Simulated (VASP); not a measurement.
# Co3C (Pm-3m) in VASP: a series of runs, part 2 of 2

VASP 6.6.1. The steps go on from the part before.

## Step 3: Single point, r2SCAN, collinear spin, ferromagnetic start

This run uses another cell than the first one, of 9.75 Å³/atom.

Input file POSCAR:

```
Co3C
1.0
    3.3913022208      0.0000000000      0.0000000000
    0.0000000000      3.3913022208      0.0000000000
    0.0000000000      0.0000000000      3.3913022208
Co C
3 1
Direct
    0.0000000000      0.5000000000      0.5000000000
    0.5000000000      0.0000000000      0.5000000000
    0.5000000000      0.5000000000      0.0000000000
    0.0000000000      0.0000000000      0.0000000000
```

Input file INCAR.step1:

```
SYSTEM = Co3C
PREC = Accurate
ENCUT = 520
ISMEAR = 0
SIGMA = 0.1
LREAL = .FALSE.
LASPH = .TRUE.
NELM = 150
ISPIN = 2
MAGMOM = 2.15 2.15 2.15 0
LMAXMIX = 4
NBANDS = 28
GGA = PE
ALGO = Normal
EDIFF = 1E-4
LWAVE = .TRUE.
LCHARG = .FALSE.
```

Input file INCAR.step2:

```
SYSTEM = Co3C
PREC = Accurate
ENCUT = 520
EDIFF = 1E-7
ISMEAR = 0
SIGMA = 0.1
LREAL = .FALSE.
LASPH = .TRUE.
NELM = 150
ALGO = Normal
ISIF = 2
LWAVE = .FALSE.
LCHARG = .FALSE.
ISPIN = 2
MAGMOM = 2.15 2.15 2.15 0
LORBIT = 11
LMAXMIX = 4
METAGGA = R2SCAN
LMIXTAU = .TRUE.
NBANDS = 28
ISTART = 1
```

Input file KPOINTS:

```
regular mesh
0
G
  6 6 6
  0 0 0
```

Potentials or basis: VASP PAW PBE potentials, release 64 (Co, C).

Started as:

```sh
$ cat potpaw_PBE.64/Co/POTCAR potpaw_PBE.64/C/POTCAR > POTCAR
$ cp INCAR.step1 INCAR
$ mpirun -np 1 vasp_std > vasp.out
$ cp INCAR.step2 INCAR
$ mpirun -np 1 vasp_std > vasp.out
```

OUTCAR:

```text
SYSTEM = Co3C
   PREC = Accurate
   ENCUT = 520
   EDIFF = 1E-7
   ISMEAR = 0
   LREAL = .FALSE.
   LASPH = .TRUE.
   NELM = 150
   ISIF = 2
   ISPIN = 2
   LORBIT = 11
   METAGGA = R2SCAN
   ISTART = 1

 ion  position               nearest neighbor table
   1  0.000  0.500  0.500-   2 2.40   3 2.40   4 2.40   3 2.40   4 2.40   2 2.40   4 2.40   4 2.40
                             2 2.40   3 2.40   3 2.40   2 2.40
   2  0.500  0.000  0.500-   1 2.40   3 2.40   4 2.40   3 2.40   4 2.40   1 2.40   3 2.40   3 2.40
                             1 2.40   4 2.40   4 2.40   1 2.40
   3  0.500  0.500  0.000-   1 2.40   2 2.40   4 2.40   1 2.40   2 2.40   2 2.40   4 2.40   2 2.40
                             1 2.40   4 2.40   1 2.40   4 2.40
   4  0.000  0.000  0.000-   1 2.40   2 2.40   3 2.40   1 2.40   2 2.40   1 2.40   3 2.40   1 2.40
                             2 2.40   3 2.40   2 2.40   3 2.40

  LATTYP: Found a simple cubic cell.
 ALAT       =     3.3913022208

  Lattice vectors:

 A1 = (   3.3913022208,   0.0000000000,   0.0000000000)
 A2 = (   0.0000000000,   3.3913022208,   0.0000000000)
 A3 = (   0.0000000000,   0.0000000000,   3.3913022208)

Analysis of symmetry for initial positions (statically):
=====================================================================
 Subroutine PRICEL returns:
[... 1403 lines left out ...]
  -------------------------------------------------------------------------------------
  Total        0.0381813      0.0381813      0.0381813     -0.0000000      0.0000000     -0.0000000
  in kB        1.5684184      1.5684184      1.5684184     -0.0000000      0.0000000     -0.0000000
  external PRESSURE =       1.5684184 kB  Pullay stress =       0.0000000 kB

 VOLUME and BASIS-vectors are now :
 -----------------------------------------------------------------------------
  energy-cutoff  :      520.00
  volume of cell :       39.00
      direct lattice vectors                 reciprocal lattice vectors
     3.391302221  0.000000000  0.000000000     0.294871980  0.000000000  0.000000000
     0.000000000  3.391302221  0.000000000     0.000000000  0.294871980  0.000000000
     0.000000000  0.000000000  3.391302221     0.000000000  0.000000000  0.294871980

 POSITION                                       TOTAL-FORCE (eV/Angst)
 -----------------------------------------------------------------------------------
      0.00000      1.69565      1.69565         0.000000      0.000000      0.000000
      1.69565      0.00000      1.69565         0.000000      0.000000      0.000000
      1.69565      1.69565      0.00000         0.000000      0.000000      0.000000
      0.00000      0.00000      0.00000         0.000000      0.000000      0.000000
 -----------------------------------------------------------------------------------
    total drift:                                0.000000      0.000000      0.000000

  FREE ENERGIE OF THE ION-ELECTRON SYSTEM (eV)
  ---------------------------------------------------
  free  energy   TOTEN  =       -46.1120553335 eV

  energy  without entropy=      -46.0984153718  energy(sigma->0) =      -46.10523535

 total charge

# of ion       s       p       d       tot
------------------------------------------
    1        0.468   0.561   7.279   8.308
    2        0.468   0.561   7.279   8.308
    3        0.468   0.561   7.279   8.308
    4        0.866   1.291   0.000   2.157
--------------------------------------------------
tot          2.271   2.974  21.836  27.081

 magnetization (x)

# of ion       s       p       d       tot
------------------------------------------
    1        0.013  -0.007   1.998   2.004
    2        0.013  -0.007   1.998   2.004
    3        0.013  -0.007   1.998   2.004
    4        0.057   0.000   0.000   0.057
--------------------------------------------------
tot          0.095  -0.021   5.995   6.069
```

OSZICAR.step1:

```text
N       E                     dE             d eps       ncg     rms          rms(c)
DAV:   1     0.194363212609E+03    0.19436E+03   -0.13726E+04  2264   0.146E+03
DAV:   2    -0.153960618529E+02   -0.20976E+03   -0.19311E+03  2260   0.288E+02
DAV:   3    -0.296560790134E+02   -0.14260E+02   -0.13205E+02  2480   0.888E+01
DAV:   4    -0.300237324782E+02   -0.36765E+00   -0.36496E+00  2448   0.137E+01
DAV:   5    -0.300353837401E+02   -0.11651E-01   -0.11650E-01  2920   0.220E+00    0.212E+01
DAV:   6    -0.299969979302E+02    0.38386E-01   -0.25639E+01  2768   0.805E+01    0.183E+01
DAV:   7    -0.265958464361E+02    0.34012E+01   -0.68684E+00  2720   0.431E+01    0.570E+00
DAV:   8    -0.265577704970E+02    0.38076E-01   -0.48272E-01  2476   0.488E+00    0.309E+00
DAV:   9    -0.265454675659E+02    0.12303E-01   -0.21985E-02  2924   0.146E+00    0.799E-01
DAV:  10    -0.265404520649E+02    0.50155E-02   -0.63801E-03  2976   0.780E-01    0.361E-01
DAV:  11    -0.265401717124E+02    0.28035E-03   -0.36394E-03  3008   0.357E-01    0.122E-01
DAV:  12    -0.265401828326E+02   -0.11120E-04   -0.27847E-04  1764   0.217E-01
   1 F= -.26540183E+02 E0= -.26518125E+02  d E =-.441157E-01  mag=     4.0363
```

Wall time 4 min (1 thread of AMD EPYC 7R13 (Zen 3), shared host); peak memory 0.17 GiB.

Results:

```yaml
Free_energy: -46.1121 eV
Pressure: 0.2 GPa
Net_moment: 6.03 μB per cell
Site_moments: Co +2.00; C +0.06 μB
Valence_electrons_inside_the_program's_atomic_spheres: Co 8.31; C 2.16
```

Caveat: the PAW data sets were made with another functional, which shifts forces and pressure a little.
